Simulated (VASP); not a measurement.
# CrO2: structure and properties in VASP, part 4 of 12

What structure and properties does optB86b-vdW + U give CrO2, and how near are they to the measured ones? The start is a cell from a database of measured crystal structures.

VASP 6.6.1, plane waves and PAW; the level of theory is named at each step.

So far, gap on the k-mesh (eV): step 3 (magnetic start: antiferromagnetic within the cell) 0.326.

### Step 5. Magnetic start: antiferromagnetic, q = (1/2, 1/2, 1/2)

Level of this step: optB86b-vdW, DFT+U (Cr d 4 eV), spin-polarised from an antiferromagnetic start; plane waves and PAW (Cr_pv, O) (VASP).

Next, a pattern with opposite moments, which needs a doubled cell; q is given in the reciprocal vectors of the primitive cell.

INCAR

```
SYSTEM = CrO2
PREC = Accurate
ENCUT = 520
EDIFF = 1E-06
NELM = 100
ISMEAR = 0
SIGMA = 0.05
LREAL = .FALSE.
ALGO = Normal
GGA = MK
AGGAC = 0
LUSE_VDW = .TRUE.
PARAM1 = 0.1234
PARAM2 = 1
LASPH = .TRUE.
NBANDS = 66
ISPIN = 2
MAGMOM = 3 -3 3 -3 0 0 0 0 0 0 0 0
LDAU = .TRUE.
LDAUTYPE = 2
LDAUL = 2 -1
LDAUU = 4 0
LDAUJ = 0 0
LDAUPRINT = 1
LMAXMIX = 4
LORBIT = 11
LWAVE = .FALSE.
LCHARG = .FALSE.
KPAR = 8
ISIF = 2
```

POSCAR

```
CrO2
1.0
   -4.4210000000      0.0000000000     -2.9170000000
    0.0000000000     -4.4210000000      2.9170000000
   -4.4210000000      0.0000000000      2.9170000000
Cr O
4 8
Direct
    0.0000000000      0.0000000000      0.0000000000
    0.5000000000      0.0000000000      0.5000000000
    0.2500000000      0.5000000000      0.2500000000
    0.7500000000      0.5000000000      0.7500000000
    0.6990000000      0.6990000000      0.0000000000
    0.1990000000      0.6990000000      0.5000000000
    0.2500000000      0.1990000000      0.5510000000
    0.7500000000      0.1990000000      0.0510000000
    0.3010000000      0.3010000000      0.0000000000
    0.8010000000      0.3010000000      0.5000000000
    0.2500000000      0.8010000000      0.9490000000
    0.7500000000      0.8010000000      0.4490000000
```

KPOINTS

```
Automatic mesh
0
Gamma
5 5 5
0 0 0
```

The projector-augmented-wave data sets are Cr_pv and O (PBE family, release 64).

Command:

```sh
$ mpirun -np 8 vasp_std
```

Output:

```text
[... set-up lines as in an earlier step ...]
 entering main loop
       N       E                     dE             d eps       ncg     rms          rms(c)
DAV:   1     0.136463828092E+04    0.13646E+04   -0.51011E+04  4752   0.165E+03
DAV:   2     0.578364005216E+02   -0.13068E+04   -0.11873E+04  5078   0.512E+02
DAV:   3    -0.881930110618E+02   -0.14603E+03   -0.14103E+03  5012   0.184E+02
DAV:   4    -0.924935462944E+02   -0.43005E+01   -0.42688E+01  5284   0.314E+01
DAV:   5    -0.926051666970E+02   -0.11162E+00   -0.11154E+00  6710   0.450E+00    0.596E+01
DAV:   6    -0.729730563844E+02    0.19632E+02   -0.15879E+02  5716   0.931E+01    0.473E+01
DAV:   7    -0.657402199519E+02    0.72328E+01   -0.56268E+01  5084   0.819E+01    0.251E+01
DAV:   8    -0.643126586754E+02    0.14276E+01   -0.85444E+00  5072   0.182E+01    0.119E+01
DAV:   9    -0.637195927061E+02    0.59307E+00   -0.20342E+00  6706   0.157E+01    0.572E+00
DAV:  10    -0.638202506333E+02   -0.10066E+00   -0.66517E-01  5536   0.656E+00    0.286E+00
DAV:  11    -0.638434233395E+02   -0.23173E-01   -0.67237E-02  5622   0.154E+00    0.163E+00
DAV:  12    -0.638501994291E+02   -0.67761E-02   -0.10201E-02  5850   0.725E-01    0.666E-01
DAV:  13    -0.638525924808E+02   -0.23931E-02   -0.17478E-03  5706   0.292E-01    0.310E-01
DAV:  14    -0.638529806865E+02   -0.38821E-03   -0.63235E-04  5458   0.128E-01    0.203E-01
DAV:  15    -0.638534551056E+02   -0.47442E-03   -0.42591E-04  6128   0.160E-01    0.861E-02
DAV:  16    -0.638535746030E+02   -0.11950E-03   -0.21961E-04  5198   0.108E-01    0.542E-02
DAV:  17    -0.638535820018E+02   -0.73988E-05   -0.54882E-05  5768   0.753E-02    0.281E-02
DAV:  18    -0.638535838080E+02   -0.18062E-05   -0.28643E-05  4982   0.295E-02    0.165E-02
DAV:  19    -0.638535833631E+02    0.44486E-06   -0.15546E-06  3504   0.135E-02
   1 F= -.63853583E+02 E0= -.63853583E+02  d E =-.481086E-06  mag=     0.0000
```

Wall time 2.5 min (8 MPI ranks of Intel Xeon 6975P-C (Granite Rapids), shared host); peak memory 5.8 GiB.

From OUTCAR (step 5):

```text
   ENCUT  =  520.0 eV  38.22 Ry    6.18 a.u.   9.85  9.85  9.85*2*pi/ulx,y,z

   NELECT =      96.0000    total number of electrons

atom =   1  type =  1  l = 2

 onsite density matrix

spin component  1

  0.6145  0.0000  0.2630  0.0000 -0.0000
  0.0000  0.6688 -0.0000  0.2737 -0.0000
  0.2630 -0.0000  0.7533 -0.0000 -0.0000
  0.0000  0.2737 -0.0000  0.6688  0.0000
 -0.0000 -0.0000 -0.0000  0.0000  0.3279

spin component  2

  0.2661 -0.0000 -0.1229 -0.0000  0.0000
 -0.0000  0.2036  0.0000 -0.1092  0.0000
 -0.1229  0.0000  0.1379  0.0000 -0.0000
 -0.0000 -0.1092  0.0000  0.2036 -0.0000
  0.0000  0.0000 -0.0000 -0.0000  0.1344

 occupancies and eigenvectors

  o =  0.0634  v =  0.0000  0.0000  0.0000  0.0000  0.0000  0.5184  0.0000  0.8551  0.0000  0.0000      0.0000  0.0000  0.0000  0.0000  0.0000  0.0000  0.0000  0.0000  0.0000  0.0000
  o =  0.0944  v =  0.0000  0.0000  0.0000  0.0000  0.0000  0.0000 -0.7071  0.0000 -0.7071  0.0000      0.0000  0.0000  0.0000  0.0000  0.0000  0.0000  0.0000  0.0000  0.0000  0.0000
  o =  0.1344  v =  0.0000  0.0000  0.0000  0.0000  0.0000  0.0000 -0.0000  0.0000  0.0000 -1.0000      0.0000  0.0000  0.0000  0.0000  0.0000  0.0000  0.0000  0.0000  0.0000  0.0000
  o =  0.3128  v =  0.0000  0.0000  0.0000  0.0000  0.0000  0.0000 -0.7071 -0.0000  0.7071  0.0000      0.0000  0.0000  0.0000  0.0000  0.0000  0.0000  0.0000  0.0000  0.0000  0.0000
  o =  0.3279  v =  0.0000 -0.0000 -0.0000 -0.0000 -1.0000  0.0000  0.0000  0.0000  0.0000  0.0000      0.0000  0.0000  0.0000  0.0000  0.0000  0.0000  0.0000  0.0000  0.0000  0.0000
  o =  0.3406  v =  0.0000  0.0000  0.0000  0.0000  0.0000 -0.8551 -0.0000  0.5184  0.0000 -0.0000      0.0000  0.0000  0.0000  0.0000  0.0000  0.0000  0.0000  0.0000  0.0000  0.0000
  o =  0.3951  v =  0.0000  0.7071  0.0000 -0.7071 -0.0000  0.0000  0.0000  0.0000  0.0000  0.0000      0.0000  0.0000  0.0000  0.0000  0.0000  0.0000  0.0000  0.0000  0.0000  0.0000
  o =  0.4119  v = -0.7922  0.0000  0.6102  0.0000 -0.0000  0.0000  0.0000  0.0000  0.0000  0.0000      0.0000  0.0000  0.0000  0.0000  0.0000  0.0000  0.0000  0.0000  0.0000  0.0000
  o =  0.9425  v =  0.0000  0.7071 -0.0000  0.7071 -0.0000  0.0000  0.0000  0.0000  0.0000  0.0000      0.0000  0.0000  0.0000  0.0000  0.0000  0.0000  0.0000  0.0000  0.0000  0.0000
  o =  0.9559  v = -0.6102  0.0000 -0.7922 -0.0000  0.0000  0.0000  0.0000  0.0000  0.0000  0.0000      0.0000  0.0000  0.0000  0.0000  0.0000  0.0000  0.0000  0.0000  0.0000  0.0000

atom =   2  type =  1  l = 2

 onsite density matrix

spin component  1

spin component  2

 occupancies and eigenvectors

  o =  0.0634  v =  0.5184  0.0000  0.8551  0.0000  0.0000  0.0000  0.0000  0.0000  0.0000  0.0000      0.0000  0.0000  0.0000  0.0000  0.0000  0.0000  0.0000  0.0000  0.0000  0.0000
  o =  0.0944  v =  0.0000 -0.7071  0.0000 -0.7071  0.0000  0.0000  0.0000  0.0000  0.0000  0.0000      0.0000  0.0000  0.0000  0.0000  0.0000  0.0000  0.0000  0.0000  0.0000  0.0000
  o =  0.1344  v =  0.0000 -0.0000  0.0000  0.0000 -1.0000  0.0000  0.0000  0.0000  0.0000  0.0000      0.0000  0.0000  0.0000  0.0000  0.0000  0.0000  0.0000  0.0000  0.0000  0.0000
  o =  0.3128  v =  0.0000 -0.7071 -0.0000  0.7071  0.0000  0.0000  0.0000  0.0000  0.0000  0.0000      0.0000  0.0000  0.0000  0.0000  0.0000  0.0000  0.0000  0.0000  0.0000  0.0000
  o =  0.3279  v =  0.0000  0.0000  0.0000  0.0000  0.0000  0.0000 -0.0000 -0.0000 -0.0000 -1.0000      0.0000  0.0000  0.0000  0.0000  0.0000  0.0000  0.0000  0.0000  0.0000  0.0000
  o =  0.3406  v = -0.8551 -0.0000  0.5184  0.0000 -0.0000  0.0000  0.0000  0.0000  0.0000  0.0000      0.0000  0.0000  0.0000  0.0000  0.0000  0.0000  0.0000  0.0000  0.0000  0.0000
  o =  0.3951  v =  0.0000  0.0000  0.0000  0.0000  0.0000  0.0000  0.7071  0.0000 -0.7071 -0.0000      0.0000  0.0000  0.0000  0.0000  0.0000  0.0000  0.0000  0.0000  0.0000  0.0000
[...]
o =  0.3279  v =  0.0000  0.0000  0.0000  0.0000  0.0000  0.0000  0.0000 -0.0000  0.0000  1.0000      0.0000  0.0000  0.0000  0.0000  0.0000  0.0000  0.0000  0.0000  0.0000  0.0000
  o =  0.3406  v = -0.8551 -0.0000 -0.5184 -0.0000 -0.0000  0.0000  0.0000  0.0000  0.0000  0.0000      0.0000  0.0000  0.0000  0.0000  0.0000  0.0000  0.0000  0.0000  0.0000  0.0000
  o =  0.3951  v =  0.0000  0.0000  0.0000  0.0000  0.0000  0.0000 -0.7071 -0.0000 -0.7071  0.0000      0.0000  0.0000  0.0000  0.0000  0.0000  0.0000  0.0000  0.0000  0.0000  0.0000
  o =  0.4119  v =  0.0000  0.0000  0.0000  0.0000  0.0000 -0.7922  0.0000 -0.6102  0.0000 -0.0000      0.0000  0.0000  0.0000  0.0000  0.0000  0.0000  0.0000  0.0000  0.0000  0.0000
  o =  0.9425  v =  0.0000  0.0000  0.0000  0.0000  0.0000  0.0000  0.7071 -0.0000 -0.7071 -0.0000      0.0000  0.0000  0.0000  0.0000  0.0000  0.0000  0.0000  0.0000  0.0000  0.0000
  o =  0.9559  v =  0.0000  0.0000  0.0000  0.0000  0.0000 -0.6102  0.0000  0.7922 -0.0000  0.0000      0.0000  0.0000  0.0000  0.0000  0.0000  0.0000  0.0000  0.0000  0.0000  0.0000

 E-fermi :   5.0787

 spin component 1
 k-point     1 :       0.0000    0.0000    0.0000
  band No.  band energies     occupation
    ...
     44       4.3059      1.00000
     45       4.3059      1.00000
     46       4.4574      1.00000
     47       4.4574      1.00000
     48       4.9479      0.99989
     49       5.2095      0.00011
     50       6.0633      0.00000
     51       7.1778      0.00000
     52       7.3292      0.00000
     53       7.8498      0.00000
    ...

 k-point     2 :       0.2000    0.0000    0.0000
  band No.  band energies     occupation
    ...
     44       4.0504      1.00000
     45       4.1790      1.00000
     46       4.2983      1.00000
     47       4.3542      1.00000
     48       4.7914      1.00000
     49       5.4203      0.00000
     50       6.1288      0.00000
     51       7.4039      0.00000
     52       7.4106      0.00000
     53       7.8891      0.00000
    ...

Total vdW correction in eV:     17.1628706

  Total        3.0842243      3.0842243      6.7634340      0.0000000      0.0000000      0.0000000
  in kB       43.3360255     43.3360255     95.0321130      0.0000000      0.0000000      0.0000000
  external PRESSURE =      60.5680546 kB  Pullay stress =       0.0000000 kB

 POSITION                                       TOTAL-FORCE (eV/Angst)
 -----------------------------------------------------------------------------------
      0.00000      0.00000      0.00000        -0.000000      0.000000     -0.011232
     -4.42100      0.00000      0.00000        -0.000000      0.000000     -0.011232
     -2.21050     -2.21050      1.45850         0.000000      0.000000     -0.011232
     -6.63150     -2.21050      1.45850         0.000000      0.000000     -0.011232
     -3.09028     -3.09028      0.00000        -0.296608     -0.296608      0.005616
     -3.09028     -3.09028      2.91700        -0.296608     -0.296608      0.005616
     -3.54122     -0.87978      1.45850         0.296608     -0.296608      0.005616
     -3.54122     -0.87978     -1.45850         0.296608     -0.296608      0.005616
     -1.33072     -1.33072      0.00000         0.296608      0.296608      0.005616
     -5.75172     -1.33072      0.00000         0.296608      0.296608      0.005616
     -5.30078     -3.54122      4.37550        -0.296608      0.296608      0.005616
     -5.30078     -3.54122      1.45850        -0.296608      0.296608      0.005616
 -----------------------------------------------------------------------------------
    total drift:                               -0.000000     -0.000000     -0.000024

  FREE ENERGIE OF THE ION-ELECTRON SYSTEM (eV)
  ---------------------------------------------------
  free  energy   TOTEN  =       -63.8535833631 eV

  energy  without entropy=      -63.8535828820  energy(sigma->0) =      -63.85358312

Total vdW correction in eV:     17.1629217

 magnetization (x)
# of ion       s       p       d       tot
------------------------------------------
    1        0.004   0.021   2.085   2.110
    2       -0.004  -0.021  -2.085  -2.110
    3        0.004   0.021   2.085   2.110
    4       -0.004  -0.021  -2.085  -2.110
    5       -0.002  -0.057   0.000  -0.059
    6        0.002   0.057   0.000   0.059
    7       -0.002  -0.057   0.000  -0.059
    8        0.002   0.057   0.000   0.059
    9       -0.002  -0.057   0.000  -0.059
   10        0.002   0.057   0.000   0.059
   11       -0.002  -0.057   0.000  -0.059
   12        0.002   0.057   0.000   0.059
--------------------------------------------------
tot          0.000   0.000   0.000   0.000

[... 3 parts as in an earlier step ...]

[... 13 further parts left out ...]
```

Numbers from this step:

```yaml
free_energy_toten: -63.8536 eV
fermi_energy: 5.079 eV
pressure: 6.057 GPa
conduction_bottom_at_k: 0, 0, 0
least_direct_gap_at_k: 0, 0, 0
gap_on_the_k_mesh: 0.2616 eV
least_direct_gap_on_the_k_mesh: 0.2616 eV
```

Force by atom:

```csv
atom,x (eV/Å),y (eV/Å),z (eV/Å),size
Cr1,0.000,0.000,-0.011,0.011
Cr2,0.000,0.000,-0.011,0.011
Cr3,0.000,0.000,-0.011,0.011
Cr4,0.000,0.000,-0.011,0.011
O5,-0.297,-0.297,0.006,0.420
O6,-0.297,-0.297,0.006,0.420
O7,0.297,-0.297,0.006,0.420
O8,0.297,-0.297,0.006,0.420
O9,0.297,0.297,0.006,0.420
O10,0.297,0.297,0.006,0.420
O11,-0.297,0.297,0.006,0.420
O12,-0.297,0.297,0.006,0.420
```

The energy lies +37.3 meV an atom from the first pattern. The run ends antiferromagnetic with a largest moment of 2.11 μB, and the mesh shows a gap of 0.26 eV.

(Part 4 of 12 ends here.)

[Lines on the potential files, build, host, timing and source positions are cut from VASP's logs without a mark.]

[Logs are printed without paths, hosts, clocks, repeated set-up lines and the standing remarks that a program may print on its own settings, such as how far it seeks lower states.]

[Hosts, paths, dates, database ids (printed as entryN), source tags and the programs' standing remarks are cut or masked in the printed files.]

[A measured line is paired with the nearest computed mode of its activity, which favours agreement.]

[In band tables of VASP the shares of atoms and orbitals are scaled to a sum of 1 inside the atoms' spheres.]
